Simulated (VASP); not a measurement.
# Li (Im-3m) in VASP: a series of runs, part 2 of 2

VASP 6.6.1. Earlier steps stand in the parts before.

## 4. Single point, LDA

INCAR

```
SYSTEM = Li
PREC = Accurate
ENCUT = 520
EDIFF = 1E-6
ISMEAR = -1
SIGMA = 0.1
LREAL = .False.
LASPH = .True.
NELM = 60
ALGO = Normal
ISIF = 2
LWAVE = .False.
LCHARG = .False.
NBANDS = 8
```

KPOINTS

```
regular mesh
0
Gamma
  6 6 6
  0 0 0
```

POSCAR

```
Li
1.0
   -1.6816320888      1.6816320888      1.6816320888
    1.6816320888     -1.6816320888      1.6816320888
    1.6816320888      1.6816320888     -1.6816320888
Li
1
Direct
    0.0000000000      0.0000000000      0.0000000000
```

Potentials or basis: VASP PAW LDA potentials, release 64 (Li_sv).

On the command line:

```bash
$ cat potpaw_LDA.64/Li_sv/POTCAR > POTCAR
$ mpirun -np 1 vasp_std > vasp.out
```

OUTCAR:

```text
SYSTEM = Li
   PREC = Accurate
   ENCUT = 520
   EDIFF = 1E-6
   ISMEAR = -1
   LREAL = .False.
   LASPH = .True.
   NELM = 60
   ISIF = 2

 ion  position               nearest neighbor table
   1  0.000  0.000  0.000-

  LATTYP: Found a body centered cubic cell.
 ALAT       =     3.3632641776

  Lattice vectors:

 A1 = (  -1.6816320888,   1.6816320888,   1.6816320888)
 A2 = (   1.6816320888,  -1.6816320888,   1.6816320888)
 A3 = (   1.6816320888,   1.6816320888,  -1.6816320888)

Analysis of symmetry for initial positions (statically):
=====================================================================
 Subroutine PRICEL returns:
 Original cell was already a primitive cell.

 Routine SETGRP: Setting up the symmetry group for a
 body centered cubic supercell.

 Subroutine GETGRP returns: Found 48 space group operations
 (whereof 48 operations were pure point group operations)
 out of a pool of 48 trial point group operations.

The static configuration has the point symmetry O_h .

Analysis of symmetry for dynamics (positions and initial velocities):
=====================================================================
 Subroutine PRICEL returns:
 Original cell was already a primitive cell.

 Routine SETGRP: Setting up the symmetry group for a
 body centered cubic supercell.

 Subroutine GETGRP returns: Found 48 space group operations
 (whereof 48 operations were pure point group operations)
 out of a pool of 48 trial point group operations.

The dynamic configuration has the point symmetry O_h .

 Subroutine INISYM returns: Found 48 space group operations
 (whereof 48 operations are pure point group operations),
 and found     1 'primitive' translations

----------------------------------------------------------------------------------------
[... 101 lines left out ...]
     AMIX     =   0.40;   BMIX     =  1.00
     AMIX_MAG =   1.60;   BMIX_MAG =  1.00
  volume/ion in A,a.u.               =      19.02       128.37
  Fermi-wavevector in a.u.,A,eV,Ry     =   0.884500  1.671462 10.644374  0.782339
  Thomas-Fermi vector in A             =   2.005408
   LORBIT       =      0    0 simple, 1 ext, 2 COOP (PROOUT), +10 PAW based schemes
   GGA     = CA    functional components
   LHFCALC =     F    Hartree Fock is set to
   AEXX    =    0.0000 exact exchange contribution
   IVDW    =     0    specifies the selected vdW correction
   LEPSILON=     F    determine dielectric tensor
   LRPA    =     F    only Hartree local field effects (RPA)
 non-spin polarized calculation
  energy-cutoff  :      520.00
  volume of cell :       19.02
 maximum number of plane-waves:       531
 NGX is ok and might be reduce to    24
   NGX = 11   NGY = 11   NGZ = 11

 number of electron       3.0000006 magnetization

 Free energy of the ion-electron system (eV)
  ---------------------------------------------------
  ext. energy  EPLUGINS =         0.00000000
  ---------------------------------------------------
  free energy    TOTEN  =        -2.03002115 eV

  energy without entropy =       -1.99702898  energy(sigma->0) =       -2.01352506

 E-fermi :   0.7908     XC(G=0):  -7.3063

 val. band max:        0.3926273005   @ k =   0.1667   0.1667   0.1667
 cond. band min:       0.8203844943   @ k =   0.3333   0.1667   0.0000
 fundamental gap:      0.4277571939
 Fermi energy:         0.7908443362

 k-point     1 :       0.0000    0.0000    0.0000
  band No.  band energies     occupation
      1     -44.7437      2.00000
      2      -2.7874      2.00000
      3      15.7936      0.00000
      4      15.7936      0.00000
      5      15.7936      0.00000
      6      20.9544      0.00000
      7      20.9544      0.00000
      8      20.9544      0.00000
[... 155 lines left out ...]
 k-point    16 :       0.5000    0.5000    0.5000
  band No.  band energies     occupation
      1     -44.6971      2.00000
      2       6.4462      0.00000
      3       6.4462      0.00000
      4       6.4462      0.00000
      5       8.9214      0.00000
      6       8.9214      0.00000
      7      15.1669      0.00000
      8      30.7278      0.00000

------------------------ aborting loop because EDIFF is reached ----------------------------------------

  FORCE on cell =-STRESS in cart. coord.  units (eV):
  Direction    XX          YY          ZZ          XY          YZ          ZX
  --------------------------------------------------------------------------------------
  -------------------------------------------------------------------------------------
  Total        0.0036863      0.0036863      0.0036863      0.0000000      0.0000000     -0.0000000
  in kB        0.3104865      0.3104865      0.3104865      0.0000000      0.0000000     -0.0000000
  external PRESSURE =       0.3104865 kB  Pullay stress =       0.0000000 kB

 VOLUME and BASIS-vectors are now :
 -----------------------------------------------------------------------------
  energy-cutoff  :      520.00
  volume of cell :       19.02
      direct lattice vectors                 reciprocal lattice vectors
    -1.681632089  1.681632089  1.681632089     0.000000000  0.297330197  0.297330197
     1.681632089 -1.681632089  1.681632089     0.297330197  0.000000000  0.297330197
     1.681632089  1.681632089 -1.681632089     0.297330197  0.297330197  0.000000000

 POSITION                                       TOTAL-FORCE (eV/Angst)
 -----------------------------------------------------------------------------------
      0.00000      0.00000      0.00000         0.000000     -0.000000      0.000000
 -----------------------------------------------------------------------------------
    total drift:                               -0.000000      0.000000     -0.000000

  FREE ENERGIE OF THE ION-ELECTRON SYSTEM (eV)
  ---------------------------------------------------
  free  energy   TOTEN  =        -2.0300211480 eV

  energy  without entropy=       -1.9970289801  energy(sigma->0) =       -2.01352506
```

It took 1.6 s on 1 thread of Intel Xeon 6975P-C (Granite Rapids), shared host; peak memory 0.11 GiB.

What came out:

* Free energy: -2.0300 eV
* Band gap on the k mesh: none (metal or under the smearing width)

Levels at points of the mesh, in eV from the Fermi level:
| k point | band 1 | band 2 | band 3 | band 4 | band 5 | band 6 |
| --- | --- | --- | --- | --- | --- | --- |
| (0.00, 0.00, 0.00) | -45.53 | -3.58 | 15.00 | 15.00 | 15.00 | 20.16 |
| (0.50, 0.00, 0.00) | -45.51 | 0.21 | 3.51 | 10.64 | 12.22 | 14.21 |
| (0.50, 0.50, 0.50) | -45.49 | 5.66 | 5.66 | 5.66 | 8.13 | 8.13 |

Caveat: the k mesh is coarse (spacing up to 0.44 Å⁻¹), so the values aren't converged; the cutoff is under 1.25 times the usual one of these potentials, so pressure, stress and relaxed cells hold a basis-set (Pulay) error.

## 5. Single point, LDA

INCAR

```
PREC = Accurate
ENCUT = 520
EDIFF = 1E-6
ISMEAR = -1
SIGMA = 0.1
LREAL = F
LASPH = T
NELM = 60
ALGO = Normal
ISIF = 2
LWAVE = F
LCHARG = F
NBANDS = 8
```

KPOINTS

```
regular mesh
0
Gamma
  8 8 8
```

POSCAR is that of step 4.

On the command line:

```bash
$ cat potpaw_LDA.64/Li_sv/POTCAR > POTCAR
$ mpirun -np 1 vasp_std > vasp.out
```

It took 1.9 s on 1 thread of Intel Xeon 6975P-C (Granite Rapids), shared host; peak memory 0.11 GiB.

Results (log left out):

```
Free energy            : -2.0458 eV
Band gap on the k mesh : none (metal or under the smearing width)
```

Levels at points of the mesh, in eV from the Fermi level:
| k point | band 1 | band 2 | band 3 | band 4 | band 5 |
| --- | --- | --- | --- | --- | --- |
| (0.00, 0.00, 0.00) | -45.55 | -3.60 | 14.99 | 14.99 | 14.99 |
| (0.50, 0.00, 0.00) | -45.52 | 0.19 | 3.50 | 10.62 | 12.20 |
| (0.50, 0.50, 0.50) | -45.50 | 5.64 | 5.64 | 5.64 | 8.11 |

Caveat: the cutoff is under 1.25 times the usual one of these potentials, so pressure, stress and relaxed cells hold a basis-set (Pulay) error.

## 6. Summary

| k mesh | mesh quality | gap on the mesh (eV) |
| --- | --- | --- |
| 3 × 3 × 3 | coarse | none |
| 5 × 5 × 5 | coarse | none |
| 6 × 6 × 6 | coarse | none |
| 8 × 8 × 8 | not flagged | none |

Alike in all rows: task single point; level LDA; potentials or basis VASP PAW LDA potentials, release 64 (Li_sv); no spin polarisation; cell as given; cutoff (eV) 520; smearing fermi-dirac 0.1 eV.

Caveats: some runs use coarse meshes; the cutoff is under 1.25 times the usual one of these potentials, so pressure, stress and relaxed cells hold a basis-set (Pulay) error.

Total energies depend on the potentials used, so only differences within one code and one set of settings carry meaning.
